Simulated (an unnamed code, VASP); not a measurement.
## SnS2 (1T-SnS2 monolayer) in two plane-wave programs

Aim: how closely do two programs agree when they are given the same cell, functional and k mesh?

Method: plane waves, with VASP 6.6.1 beside it; band structure at PBE with D3(BJ), spin-orbit coupling, single point at PBE with D3(BJ) and band structure at PBE with D3(BJ), in the unnamed code.

## (1) Set-up

The cell holds 3 atoms: 1 Sn and 2 S. Cell: a = 3.661 Å, b = 3.661 Å, c = 22.000 Å, α = 90.0°, β = 90.0°, γ = 120.0°. Vacuum lies along c.

Coordinates:

```xyz
3
Lattice="3.6605 0.0000 0.0000 -1.8303 3.1701 0.0000 0.0000 0.0000 22.0000" Properties=species:S:1:pos:R:3
Sn    0.0000    0.0000   11.0000
S     0.0000    2.1134    9.5155
S     1.8303    1.0567   12.4845
```

## (2) VASP: band structure, PBE with D3(BJ), spin-orbit coupling

Levels along a path test the potential and the projectors away from the mesh points.

Lines of VASP's logs that name or quote its potential files are left out.

Contents of INCAR:

```
SYSTEM = SnS2
PREC = Normal
ENCUT = 350
EDIFF = 1E-06
NELM = 120
ISMEAR = 0
SIGMA = 0.03
LREAL = .FALSE.
ALGO = Fast
GGA = PE
IVDW = 12
LNONCOLLINEAR = .TRUE.
MAGMOM = 0 0 0 0 0 0 0 0 0
NBANDS = 28
GGA_COMPAT = .FALSE.
LASPH = .TRUE.
LSORBIT = .TRUE.
LWAVE = .FALSE.
LCHARG = .FALSE.
KPAR = 4
IDIPOL = 3
LDIPOL = .TRUE.
DIPOL = 0.5 0.5 0.5
```

Contents of POSCAR:

```
SnS2
1.0
    3.6605172478      0.0000000000      0.0000000000
   -1.8302586239      3.1701009276      0.0000000000
    0.0000000000      0.0000000000     22.0000000000
Sn S
1 2
Direct
    0.0000000000      0.0000000000      0.5000000000
    0.3333333333      0.6666666667      0.4325208170
    0.6666666667      0.3333333333      0.5674791830
```

Contents of KPOINTS:

```
Automatic mesh
0
Gamma
9 9 1
0 0 0
```

Contents of KPOINTS_OPT:

```
Line mode
14
Line-mode
Reciprocal
  0.00000000   0.00000000   0.00000000 GAMMA
  0.50000000   0.00000000   0.00000000 M

  0.50000000   0.00000000   0.00000000 M
  0.33333333   0.33333333   0.00000000 K

  0.33333333   0.33333333   0.00000000 K
  0.00000000   0.00000000   0.00000000 GAMMA
```

PAW data sets: Sn and S (PBE family, release 64).

Command:

```bash
$ mpirun -np 4 vasp_ncl
```

Numbers of over 12 decimals in the logs are rounded to 6 here.

Log:

```text
[banner, memory and clock lines left out]
running    4 mpi-ranks, on    1 nodes
 distrk:  each k-point on    1 cores,    4 groups
 distr:  one band on    1 cores,    1 groups

 POSCAR found type information on POSCAR SnS
 POSCAR found :  2 types and       3 ions
 LDA part: xc-table for (Slater+PW92), standard interpolation
 POSCAR, INCAR and KPOINTS ok, starting setup
 FFT: planning ... GRIDC
 FFT: planning ... GRID_SOFT
 FFT: planning ... GRID
 WAVECAR not read
 entering main loop
       N       E                     dE             d eps       ncg     rms          rms(c)
DAV:   1     0.105706400368E+03    0.10571E+03   -0.39192E+03   688   0.585E+02
DAV:   2     0.229252681051E+01   -0.10341E+03   -0.97588E+02  1084   0.140E+02
DAV:   3    -0.133370523695E+02   -0.15630E+02   -0.15435E+02   844   0.611E+01
DAV:   4    -0.138242639744E+02   -0.48721E+00   -0.48492E+00   928   0.136E+01
DAV:   5    -0.138368043032E+02   -0.12540E-01   -0.12531E-01   892   0.224E+00    0.835E+00
RMM:   6    -0.133326804776E+02    0.50412E+00   -0.63253E-01   731   0.368E+00    0.566E+00
RMM:   7    -0.132922607292E+02    0.40420E-01   -0.52760E-01   756   0.354E+00    0.143E+00
RMM:   8    -0.132691054815E+02    0.23155E-01   -0.54795E-02   776   0.149E+00    0.655E-01
RMM:   9    -0.132684050179E+02    0.70046E-03   -0.12063E-02   843   0.715E-01    0.156E-01
RMM:  10    -0.132681400641E+02    0.26495E-03   -0.18242E-03   849   0.294E-01    0.549E-02
RMM:  11    -0.132682602487E+02   -0.12018E-03   -0.71659E-04   890   0.166E-01    0.272E-02
RMM:  12    -0.132682710496E+02   -0.10801E-04   -0.12315E-04   864   0.789E-02    0.275E-02
RMM:  13    -0.132683021728E+02   -0.31123E-04   -0.36524E-05   895   0.409E-02    0.522E-03
RMM:  14    -0.132683220118E+02   -0.19839E-04   -0.10349E-05   918   0.203E-02    0.404E-03
RMM:  15    -0.132683615917E+02   -0.39580E-04   -0.37880E-06   801   0.104E-02    0.205E-03
RMM:  16    -0.132683890789E+02   -0.27487E-04   -0.17603E-06   781   0.636E-03    0.167E-03
RMM:  17    -0.132684197018E+02   -0.30623E-04   -0.21731E-06   792   0.528E-03    0.155E-03
RMM:  18    -0.132684263683E+02   -0.66665E-05   -0.49500E-07   720   0.289E-03    0.359E-04
RMM:  19    -0.132684280101E+02   -0.16418E-05   -0.16508E-07   589   0.178E-03    0.332E-04
RMM:  20    -0.132684294286E+02   -0.14185E-05   -0.62285E-08   550   0.127E-03    0.444E-04
RMM:  21    -0.132684297991E+02   -0.37048E-06   -0.13897E-08   405   0.891E-04
   1 F= -.13966314E+02 E0= -.13966314E+02  d E =-.867117E-15  mag=     0.0000     0.0000    -0.0000
 Start KPOINTS_OPT (optional k-point list driver)
k-point batch [1-12\42]
       N       E                     dE             ncg
DAV:   1    -0.303827181040E+03   -0.20515E+04      696
DAV:   2    -0.142628872036E+04   -0.11225E+04     1080
DAV:   3    -0.161858359779E+04   -0.19229E+03      856
DAV:   4    -0.162466999965E+04   -0.60864E+01      992
DAV:   5    -0.162483115985E+04   -0.16116E+00      916
DAV:   6    -0.162483661837E+04   -0.54585E-02      956
DAV:   7    -0.162483684268E+04   -0.22431E-03      984
DAV:   8    -0.162483685013E+04   -0.74533E-05      828
DAV:   9    -0.162483685059E+04   -0.45619E-06      736
[...]
k-point batch [37-42\42]
       N       E                     dE             ncg
DAV:   1     0.184153760035E+04   -0.40021E+03      352
DAV:   2     0.131802901900E+04   -0.52351E+03      492
DAV:   3     0.121848521325E+04   -0.99544E+02      432
DAV:   4     0.121505629390E+04   -0.34289E+01      512
DAV:   5     0.121495882898E+04   -0.97465E-01      428
DAV:   6     0.121495522044E+04   -0.36085E-02      492
DAV:   7     0.121495510433E+04   -0.11610E-03      444
DAV:   8     0.121495509763E+04   -0.67088E-05      428
DAV:   9     0.121495509721E+04   -0.41558E-06      356
```

Parts of OUTCAR (step 2):

```text
ion  position               nearest neighbor table
   1  0.000  0.000  0.500-   2 2.58   3 2.58   3 2.58   2 2.58   3 2.58   2 2.58
   2  0.333  0.667  0.433-   1 2.58   1 2.58   1 2.58
   3  0.667  0.333  0.567-   1 2.58   1 2.58   1 2.58

  LATTYP: Found a hexagonal cell.
 ALAT       =     3.6605172478
 C/A-ratio  =     6.0100795900

 Subroutine GETGRP returns: Found 12 space group operations
 (whereof 12 operations were pure point group operations)

The static configuration has the point symmetry D_3d.

 Found     12 irreducible k-points:

   k-points           NKPTS =     12   k-points in BZ     NKDIM =     12   number of bands    NBANDS=     28

   dimension x,y,z NGX =    18 NGY =   18 NGZ =  108
   dimension x,y,z NGXF=    36 NGYF=   36 NGZF=  216

   ENCUT  =  350.0 eV  25.72 Ry    5.07 a.u.   5.58  5.58 33.56*2*pi/ulx,y,z

   NELECT =      16.0000    total number of electrons

 k-points in reciprocal lattice and weights: Automatic mesh
   0.00000000  0.00000000  0.00000000       0.012
   0.11111111  0.00000000  0.00000000       0.074
   0.22222222  0.00000000  0.00000000       0.074
   0.33333333  0.00000000  0.00000000       0.074
   0.44444444  0.00000000  0.00000000       0.074
   0.11111111  0.11111111  0.00000000       0.074
   0.22222222  0.11111111  0.00000000       0.148
   0.33333333  0.11111111  0.00000000       0.148
   0.44444444  0.11111111  0.00000000       0.074
   0.22222222  0.22222222  0.00000000       0.074
   0.33333333  0.22222222  0.00000000       0.148
   0.33333333  0.33333333  0.00000000       0.025

 dipolmoment           0.000000      0.000000     -0.000000 electrons x Angstroem

 average (electrostatic) potential at core
       1 -52.6864       2 -94.3017       3 -94.3017

 E-fermi :  -3.8769

 k-point     1 :       0.0000    0.0000    0.0000
  band No.  band energies     occupation
    ...
     12      -4.4289      1.00000
     13      -4.1481      1.00000
     14      -4.1481      1.00000
     15      -4.0987      1.00000
     16      -4.0987      1.00000
     17      -1.5617      0.00000
     18      -1.5617      0.00000
     19      -0.1883      0.00000
     20      -0.1883      0.00000
     21       1.2777      0.00000
    ...

 k-point     2 :       0.1111    0.0000    0.0000
  band No.  band energies     occupation
    ...
     12      -4.8094      1.00000
     13      -4.6223      1.00000
     14      -4.6223      1.00000
     15      -4.0356      1.00000
     16      -4.0356      1.00000
     17      -1.1378      0.00000
     18      -1.1378      0.00000
     19       0.3988      0.00000
     20       0.3988      0.00000
     21       1.2777      0.00000
    ...

 k-point     3 :       0.2222    0.0000    0.0000
  band No.  band energies     occupation
    ...
     12      -5.4179      1.00000
     13      -4.7048      1.00000
     14      -4.7048      1.00000
     15      -4.0752      1.00000
     16      -4.0752      1.00000
     17      -1.2624      0.00000
     18      -1.2624      0.00000
     19       0.8275      0.00000
     20       0.8275      0.00000
     21       2.0231      0.00000
    ...

 Edisp (eV)   -0.69788

  Total      -0.02560    -0.02560    -0.02069    -0.00000     0.00000     0.00000
  in kB      -0.16063    -0.16063    -0.12985    -0.00000     0.00000     0.00000
  external pressure =       -0.15 kB  Pullay stress =        0.00 kB

  energy-cutoff  :      350.00
  volume of cell :      255.29
      direct lattice vectors                 reciprocal lattice vectors
     3.660517248  0.000000000  0.000000000     0.273185436  0.157723685  0.000000000
    -1.830258624  3.170100928  0.000000000     0.000000000  0.315447370  0.000000000
     0.000000000  0.000000000 22.000000000     0.000000000  0.000000000  0.045454545

 POSITION                                       TOTAL-FORCE (eV/Angst)
 -----------------------------------------------------------------------------------
      0.00000      0.00000     11.00000        -0.000000      0.000000      0.000000
     -0.00000      2.11340      9.51546        -0.000000      0.000000      0.004202
      1.83026      1.05670     12.48454         0.000000     -0.000000     -0.004202
 -----------------------------------------------------------------------------------
    total drift:                                0.000000      0.000000     -0.000000

  FREE ENERGIE OF THE ION-ELECTRON SYSTEM (eV)
  ---------------------------------------------------
  free  energy   TOTEN  =       -13.9663140466 eV

  energy  without entropy=      -13.9663140466  energy(sigma->0) =      -13.96631405

 vacuum level on the upper side and lower side of the slab         2.654         2.654

 Spin-Orbit-Coupling matrix elements
 Ion:    1  E_soc:     -0.0498828
 Ion:    2  E_soc:     -0.0022120
 Ion:    3  E_soc:     -0.0022120

[... 3 further parts left out ...]
```

The data set Sn keeps the semicore shell frozen, which is cheaper and a little less accurate.

[end of part 1 of 2]

[Lines on the potential files, build, host, timing and source positions are cut from VASP's logs without a mark.]

[Logs are printed without paths, hosts, clocks, repeated set-up lines and the standing remarks that a program may print on its own settings, such as how far it seeks lower states.]

[Hosts, paths, dates, database ids (printed as entryN), source tags and the programs' standing remarks are cut or masked in the printed files.]
